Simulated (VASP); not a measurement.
Computed with vdW-DF2, VASP's PBE PAW potentials (set 64) (plane waves; VASP).

Input for VASP

### POSCAR
```
Ni
1.0
  0.0000000000   1.8034284475   1.8034284475
  1.8034284475   0.0000000000   1.8034284475
  1.8034284475   1.8034284475   0.0000000000
Ni
1
Cart
  0.0000000000   0.0000000000   0.0000000000
```

### INCAR
```
! general
SYSTEM    =  Ni
PREC      =  Accurate
ENCUT     =  520   ! plane-wave cut-off (eV)
LREAL     =  F   ! projection in real space or not
LASPH     =  T   ! aspherical one-centre terms
ICHARG    =  11

! electronic loop
EDIFF     =  1E-7
NELM      =  100
ALGO      =  Normal
LMAXMIX   =  4   ! l cut-off of mixed one-centre charges

! smearing
ISMEAR    =  0   ! Gaussian
SIGMA     =  0.05   ! width (eV)

! functional
GGA       =  ML
LUSE_VDW  =  T
AGGAC     =  0.0
ZAB_VDW   =  -1.8867

! spin
ISPIN     =  2
MAGMOM    =  0.6

! output
LWAVE     =  F
LCHARG    =  F
LORBIT    =  11   ! lm-projected
```

KPOINTS:
```
k-points along high-symmetry lines
15
Line-mode
Reciprocal
  0.000000   0.000000   0.000000 ! GAMMA
  0.500000   0.000000   0.500000 ! X

  0.500000   0.000000   0.500000 ! X
  0.625000   0.250000   0.625000 ! U

  0.375000   0.375000   0.750000 ! K
  0.000000   0.000000   0.000000 ! GAMMA

  0.000000   0.000000   0.000000 ! GAMMA
  0.500000   0.500000   0.500000 ! L

  0.500000   0.500000   0.500000 ! L
  0.500000   0.250000   0.750000 ! W

  0.500000   0.250000   0.750000 ! W
  0.500000   0.000000   0.500000 ! X
```

POTCAR, in this order: Ni (PBE.64 set). Program: vasp_std. Read from the step before: CHGCAR.

The run wrote:

### OSZICAR
```
       N       E                     dE             d eps       ncg     rms          rms(c)
DAV:   1     0.280427058775E+02    0.28043E+02   -0.49356E+03  3272   0.143E+03
DAV:   2    -0.208363589409E+01   -0.30126E+02   -0.28918E+02  3280   0.168E+02
DAV:   3    -0.256449083569E+01   -0.48085E+00   -0.47299E+00  3986   0.283E+01
DAV:   4    -0.256871149834E+01   -0.42207E-02   -0.42199E-02  4186   0.217E+00
DAV:   5    -0.256879405700E+01   -0.82559E-04   -0.82557E-04  3977   0.228E-01
DAV:   6    -0.256879674280E+01   -0.26858E-05   -0.26852E-05  4288   0.318E-02
DAV:   7    -0.256879679085E+01   -0.48048E-07   -0.48674E-07  3647   0.322E-03
   1 F= -.25687968E+01 E0= -.25676186E+01  d E =-.235645E-02  mag=     0.5977
```

### OUTCAR
```



 magnetization (x)

# of ion       s       p       d       tot
------------------------------------------
    1       -0.003  -0.021   0.782   0.758
```
(Selected blocks of OUTCAR.)

### OUTCAR
```
 val. band max:        8.4596071496   @ k =   0.4286   0.4286   0.4286

 cond. band min:       8.4783403825   @ k =   0.2143   0.2143   0.4286



 spin component 1

 k-point     1 :       0.0000    0.0000    0.0000
  band No.  band energies     occupation
      1       0.1056      1.00000
      2       6.2265      1.00000
      3       6.2265      1.00000
      4       6.2265      1.00000
      5       7.2812      1.00000
      6       7.2812      1.00000
      7      31.9942      0.00000
      8      34.8429      0.00000
      9      34.8429      0.00000

 k-point     2 :       0.0357    0.0000    0.0357
  band No.  band energies     occupation
      1       0.1689      1.00000
      2       6.2057      1.00000
      3       6.2433      1.00000
      4       6.2433      1.00000
      5       7.2618      1.00000
      6       7.2890      1.00000
      7      31.8192      0.00000
      8      34.2259      0.00000
      9      34.2302      0.00000

 k-point     3 :       0.0714    0.0000    0.0714
  band No.  band energies     occupation
      1       0.3576      1.00000
      2       6.1445      1.00000
      3       6.2932      1.00000
      4       6.2932      1.00000
      5       7.2053      1.00000
      6       7.3120      1.00000
      7      31.3826      0.00000
      8      33.0247      0.00000
      9      33.0249      0.00000

 k-point     4 :       0.1071    0.0000    0.1071
  band No.  band energies     occupation
      1       0.6680      1.00000
      2       6.0467      1.00000
      3       6.3755      1.00000
      4       6.3755      1.00000
      5       7.1168      1.00000
      6       7.3490      1.00000
      7      30.8351      0.00000
      8      31.7109      0.00000
      9      31.7110      0.00000

 k-point     5 :       0.1429    0.0000    0.1429
  band No.  band energies     occupation
      1       1.0929      1.00000
      2       5.9180      1.00000
...
```

The density is held fixed in this step, so its total energy and stress have no physical meaning. The occupations and the site moment are summed over the k-points of the path, not over a uniform mesh, so 0.758 isn't the crystal's moment. Ni is a metal: the small distance between the printed band edges comes from the finite number of k-points and is no gap.

The compound is Ni in the fcc structure. It was relaxed first, which changed the volume by +8 %.
